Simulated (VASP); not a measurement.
# LaBi (Pm-3m) in VASP: single point with PBE

Aim: the single point of LaBi with PBE.

Program: VASP 6.6.1. These are calculated values, not measurements. Logs are shortened: lines on timing, memory, paths and dates and some standing lists are left out, and cuts for length are marked.

## 1. The cell of the first run

Symmetry: Pm-3m, No. 221, cubic system. Conventional cell: a = 4.138 Å, b = 4.138 Å, c = 4.138 Å, α = 90.00°, β = 90.00°, γ = 90.00°. Within 4.7 Å of Bi (site symmetry m-3m) lie 8 La at 3.58 Å and 6 Bi at 4.14 Å. La (site symmetry m-3m) has 8 Bi at 3.58 Å and 6 La at 4.14 Å within 4.7 Å.

## 2. Single point, PBE

Contents of INCAR:

```
  PREC = Accurate
  ENCUT = 500
  EDIFF = 1E-6
  ISMEAR = -1
  SIGMA = 0.0119
  LREAL = F
  LASPH = T
  NELM = 200
  ALGO = Normal
  ISIF = 2
  LWAVE = F
  LCHARG = T
  GGA = PE
  LELF = T
  LVHAR = T
  NBANDS = 20
  GGA_COMPAT = F
  LMAXMIX = 6
```

Contents of KPOINTS:

```
Automatic mesh
0
Gamma
  6 6 6
```

Contents of POSCAR:

```
LaBi
1.0
    4.1384020000      0.0000000000      0.0000000000
    0.0000000000      4.1384020000      0.0000000000
    0.0000000000      0.0000000000      4.1384020000
Bi La
1 1
Direct
    0.0000000000      0.0000000000      0.0000000000
    0.5000000000      0.5000000000      0.5000000000
```

Potentials or basis: VASP PAW PBE potentials, release 64 (Bi_d, La).

The run is started by

```sh
cat potpaw_PBE.64/Bi_d/POTCAR potpaw_PBE.64/La/POTCAR > POTCAR
mpirun -np 1 vasp_std > vasp.out
```

OUTCAR:

```text
PREC = Accurate
   ENCUT = 500
   EDIFF = 1E-6
   ISMEAR = -1
   LREAL = F
   LASPH = T
   NELM = 200
   ISIF = 2
   GGA = PE

 ion  position               nearest neighbor table
   1  0.000  0.000  0.000-   2 3.58   2 3.58   2 3.58   2 3.58   2 3.58   2 3.58   2 3.58   2 3.58

   2  0.500  0.500  0.500-   1 3.58   1 3.58   1 3.58   1 3.58   1 3.58   1 3.58   1 3.58   1 3.58

  LATTYP: Found a simple cubic cell.
 ALAT       =     4.1384020000

  Lattice vectors:

 A1 = (   4.1384020000,   0.0000000000,   0.0000000000)
 A2 = (   0.0000000000,   4.1384020000,   0.0000000000)
 A3 = (   0.0000000000,   0.0000000000,   4.1384020000)

Analysis of symmetry for initial positions (statically):
=====================================================================
 Subroutine PRICEL returns:
 Original cell was already a primitive cell.

 Routine SETGRP: Setting up the symmetry group for a
 simple cubic supercell.

 Subroutine GETGRP returns: Found 48 space group operations
 (whereof 48 operations were pure point group operations)
 out of a pool of 48 trial point group operations.

The static configuration has the point symmetry O_h .

Analysis of symmetry for dynamics (positions and initial velocities):
=====================================================================
 Subroutine PRICEL returns:
 Original cell was already a primitive cell.

 Routine SETGRP: Setting up the symmetry group for a
 simple cubic supercell.

 Subroutine GETGRP returns: Found 48 space group operations
 (whereof 48 operations were pure point group operations)
 out of a pool of 48 trial point group operations.

The dynamic configuration has the point symmetry O_h .

 Subroutine INISYM returns: Found 48 space group operations
 (whereof 48 operations are pure point group operations),
 and found     1 'primitive' translations

----------------------------------------------------------------------------------------

                                     Primitive cell

  volume of cell :      70.8758

  direct lattice vectors                    reciprocal lattice vectors
     4.138402000  0.000000000  0.000000000     0.241639164  0.000000000  0.000000000
     0.000000000  4.138402000  0.000000000     0.000000000  0.241639164  0.000000000
     0.000000000  0.000000000  4.138402000     0.000000000  0.000000000  0.241639164

  length of vectors
     4.138402000  4.138402000  4.138402000     0.241639164  0.241639164  0.241639164

  position of ions in fractional coordinates (direct lattice)
     0.000000000  0.000000000  0.000000000
     0.500000000  0.500000000  0.500000000

  ion indices of the primitive-cell ions
   primitive index   ion index
                 1           1
                 2           2

----------------------------------------------------------------------------------------

 KPOINTS: Automatic mesh

Automatic generation of k-mesh.
 Grid dimensions read from file:
 generate k-points for:    6    6    6

 Generating k-lattice:

  Cartesian coordinates                     Fractional coordinates (reciprocal lattice)
     0.040273194  0.000000000  0.000000000     0.166666667  0.000000000  0.000000000
     0.000000000  0.040273194  0.000000000     0.000000000  0.166666667  0.000000000
     0.000000000  0.000000000  0.040273194     0.000000000  0.000000000  0.166666667

  Length of vectors
     0.040273194  0.040273194  0.040273194

  Shift w.r.t. Gamma in fractional coordinates (k-lattice)
     0.000000000  0.000000000  0.000000000

 Subroutine IBZKPT returns following result:
 ===========================================

 Found     20 irreducible k-points:

 Following reciprocal coordinates:
            Coordinates               Weight
  0.000000  0.000000  0.000000      1.000000
  0.166667  0.000000  0.000000      6.000000
  0.333333  0.000000  0.000000      6.000000
  0.500000  0.000000  0.000000      3.000000
  0.166667  0.166667  0.000000     12.000000
  0.333333  0.166667  0.000000     24.000000
[... 12 lines left out ...]
  0.500000  0.500000  0.333333      6.000000
  0.500000  0.500000  0.500000      1.000000
   k-points           NKPTS =     20   k-points in BZ     NKDIM =     20   number of bands    NBANDS=     20
   number of dos      NEDOS =    301   number of ions     NIONS =      2
   total plane-waves  NPLWV =  27000
   dimension x,y,z NGX =    30 NGY =   30 NGZ =   30
   dimension x,y,z NGXF=    60 NGYF=   60 NGZF=   60
   ions per type =               1   1
   NGX,Y,Z   is equivalent  to a cutoff of  12.05, 12.05, 12.05 a.u.
   NGXF,Y,Z  is equivalent  to a cutoff of  24.10, 24.10, 24.10 a.u.
 SYSTEM =  unknown system
   PREC   = accura    normal or accurate (medium, high low for compatibility)
   ISTART =      0    job   : 0-new  1-cont  2-samecut
   ICHARG =      2    charge: 1-file 2-atom 10-const
   ISPIN  =      1    spin polarized calculation?
   LNONCOLLINEAR =      F non collinear calculations
   LSORBIT =      F    spin-orbit coupling
   LASPH  =      T    aspherical Exc in radial PAW
   ENCUT  =  500.0 eV  36.75 Ry    6.06 a.u.   7.55  7.55  7.55*2*pi/ulx,y,z
   NELM   =    200;   NELMIN=  2; NELMDL= -5     # of ELM steps
   EDIFF  = 0.1E-05   stopping-criterion for ELM
   LREAL  =      F    real-space projection
   EDIFFG = 0.1E-04   stopping-criterion for IOM
   NSW    =      0    number of steps for IOM
   IBRION =     -1    ionic relax: 0-MD 1-quasi-New 2-CG
   NFREE  =      0    steps in history (QN), initial steepest desc. (CG)
   ISIF   =      2    stress and relaxation
   ISYM   =      2    0-nonsym 1-usesym 2-fastsym
   POTIM  = 0.5000    time-step for ionic-motion
   TEBEG  =    0.0;   TEEND  =   0.0 temperature during run
   PSTRESS=    0.0 pullay stress
   NELECT =      26.0000    total number of electrons
   NUPDOWN=      -1.0000    fix difference up-down
   EMIN   =  10.00;   EMAX   =-10.00  energy-range for DOS
   EFERMI =   0.00;   METHOD = LEGACY
   ISMEAR =    -1;   SIGMA  =   0.01  broadening in eV -4-tet -1-fermi 0-gaus
   EFERMI_NEDOS =   21; number of points for ismear=-14 and -15
   IALGO  =     38    algorithm
   IMIX   =      4    mixing-type and parameters
     AMIX     =   0.40;   BMIX     =  1.00
     AMIX_MAG =   1.60;   BMIX_MAG =  1.00
  volume/ion in A,a.u.               =      35.44       239.15
  Fermi-wavevector in a.u.,A,eV,Ry     =   1.171925  2.214618 18.686363  1.373409
  Thomas-Fermi vector in A             =   2.308362
   LORBIT       =      0    0 simple, 1 ext, 2 COOP (PROOUT), +10 PAW based schemes
   GGA     = PE    functional components
   LHFCALC =     F    Hartree Fock is set to
   AEXX    =    0.0000 exact exchange contribution
   IVDW    =     0    specifies the selected vdW correction
   LEPSILON=     F    determine dielectric tensor
   LRPA    =     F    only Hartree local field effects (RPA)
 non-spin polarized calculation
  energy-cutoff  :      500.00
  volume of cell :       70.88
 maximum number of plane-waves:      1856
   NGX = 15   NGY = 15   NGZ = 15

 number of electron      25.9999995 magnetization

 Free energy of the ion-electron system (eV)
  ---------------------------------------------------
  ext. energy  EPLUGINS =         0.00000000
  ---------------------------------------------------
  free energy    TOTEN  =       -10.39770685 eV

  energy without entropy =      -10.39652711  energy(sigma->0) =      -10.39711698

 E-fermi :   7.4590     XC(G=0):  -9.6663

 val. band max:        7.4406605478   @ k =   0.3333   0.3333   0.0000
 cond. band min:       7.4922002098   @ k =   0.1667   0.1667   0.0000
 fundamental gap:      0.0515396620
 Fermi energy:         7.4590464864

 k-point     1 :       0.0000    0.0000    0.0000
  band No.  band energies     occupation
      1     -25.9026      2.00000
      2     -14.4439      2.00000
      3     -14.4439      2.00000
      4     -14.4383      2.00000
      5     -14.4383      2.00000
      6     -14.4383      2.00000
[... 12 lines left out ...]
     19       8.9908      0.00000
     20       9.4430      0.00000

 k-point     2 :       0.1667    0.0000    0.0000
  band No.  band energies     occupation
      1     -25.8975      2.00000
      2     -14.4436      2.00000
      3     -14.4414      2.00000
      4     -14.4414      2.00000
      5     -14.4381      2.00000
      6     -14.4373      2.00000
[... 12 lines left out ...]
     19       8.9803      0.00000
     20       9.2609      0.00000

 k-point     3 :       0.3333    0.0000    0.0000
  band No.  band energies     occupation
      1     -25.8872      2.00000
      2     -14.4477      2.00000
      3     -14.4477      2.00000
      4     -14.4430      2.00000
      5     -14.4376      2.00000
      6     -14.4239      2.00000
[... 12 lines left out ...]
     19       8.9625      0.00000
     20       9.0939      0.00000

 k-point     4 :       0.5000    0.0000    0.0000
  band No.  band energies     occupation
      1     -25.8821      2.00000
      2     -14.4509      2.00000
      3     -14.4509      2.00000
      4     -14.4427      2.00000
      5     -14.4374      2.00000
      6     -14.4172      2.00000
[... 12 lines left out ...]
     19       8.9517      0.00000
     20       9.0690      0.00000

 k-point     5 :       0.1667    0.1667    0.0000
  band No.  band energies     occupation
      1     -25.8925      2.00000
      2     -14.4440      2.00000
      3     -14.4417      2.00000
      4     -14.4402      2.00000
      5     -14.4400      2.00000
      6     -14.4336      2.00000
[... 12 lines left out ...]
     19       8.9678      0.00000
     20       9.1335      0.00000
[... 261 lines left out ...]
      6     -14.4116      2.00000
[... 12 lines left out ...]
     19       9.0273      0.00000
     20       9.0809      0.00000

 k-point    18 :       0.5000    0.3333    0.3333
  band No.  band energies     occupation
      1     -25.8536      2.00000
      2     -14.4605      2.00000
      3     -14.4556      2.00000
      4     -14.4544      2.00000
      5     -14.4114      2.00000
      6     -14.4046      2.00000
[... 12 lines left out ...]
     19       9.0468      0.00000
     20       9.0715      0.00000

 k-point    19 :       0.5000    0.5000    0.3333
  band No.  band energies     occupation
      1     -25.8488      2.00000
      2     -14.4609      2.00000
      3     -14.4595      2.00000
      4     -14.4595      2.00000
      5     -14.4078      2.00000
      6     -14.4009      2.00000
[... 12 lines left out ...]
     19       9.0438      0.00000
     20       9.0595      0.00000

 k-point    20 :       0.5000    0.5000    0.5000
  band No.  band energies     occupation
      1     -25.8441      2.00000
      2     -14.4640      2.00000
      3     -14.4640      2.00000
      4     -14.4640      2.00000
      5     -14.4008      2.00000
      6     -14.4008      2.00000
[... 12 lines left out ...]
     19       9.0363      0.00000
     20       9.0566      0.00000

------------------------ aborting loop because EDIFF is reached ----------------------------------------

  FORCE on cell =-STRESS in cart. coord.  units (eV):
  Direction    XX          YY          ZZ          XY          YZ          ZX
  --------------------------------------------------------------------------------------
  -------------------------------------------------------------------------------------
  Total       -1.2511259     -1.2511259     -1.2511259      0.0000000      0.0000000      0.0000000
  in kB      -28.2822259    -28.2822259    -28.2822259      0.0000000      0.0000000      0.0000000
  external PRESSURE =     -28.2822259 kB  Pullay stress =       0.0000000 kB

 VOLUME and BASIS-vectors are now :
 -----------------------------------------------------------------------------
  energy-cutoff  :      500.00
  volume of cell :       70.88
      direct lattice vectors                 reciprocal lattice vectors
     4.138402000  0.000000000  0.000000000     0.241639164  0.000000000  0.000000000
     0.000000000  4.138402000  0.000000000     0.000000000  0.241639164  0.000000000
     0.000000000  0.000000000  4.138402000     0.000000000  0.000000000  0.241639164

 POSITION                                       TOTAL-FORCE (eV/Angst)
 -----------------------------------------------------------------------------------
      0.00000      0.00000      0.00000         0.000000      0.000000      0.000000
      2.06920      2.06920      2.06920         0.000000      0.000000      0.000000
 -----------------------------------------------------------------------------------
    total drift:                                0.000000     -0.000000     -0.000000

  FREE ENERGIE OF THE ION-ELECTRON SYSTEM (eV)
  ---------------------------------------------------
  free  energy   TOTEN  =       -10.3977068463 eV

  energy  without entropy=      -10.3965271063  energy(sigma->0) =      -10.39711698
```

Run time: 24 s. Hardware: 1 thread of Intel Xeon 8481C, shared host; peak memory 0.19 GiB.

Results:

* Free energy: -10.3977 eV
* Pressure: -2.8 GPa
* Band gap on the k mesh: zero (bands 13 and 14 overlap by 0.37 eV)

Levels at points of the mesh, in eV from the Fermi level:
```csv
k point,band 9,band 10,band 11,band 12,band 13,band 14,band 15,band 16,band 17,band 18
"(0.00, 0.00, 0.00)",-16.91,-10.83,-0.54,-0.54,0.18,0.18,0.18,1.39,1.39,1.39
"(0.50, 0.00, 0.00)",-16.86,-9.97,-3.92,-0.66,-0.66,-0.03,1.17,1.31,1.41,1.41
"(0.50, 0.50, 0.00)",-16.85,-9.98,-2.07,-2.07,-0.30,0.56,1.33,1.33,1.57,1.57
"(0.50, 0.50, 0.50)",-17.11,-9.40,-3.22,-3.22,-3.22,1.38,1.38,1.38,1.58,1.58
```

Caveat: spin-orbit coupling is left out, which moves the levels of the heavy elements.

The gap in the log of VASP goes by the Fermi energy; the results here count the filled bands.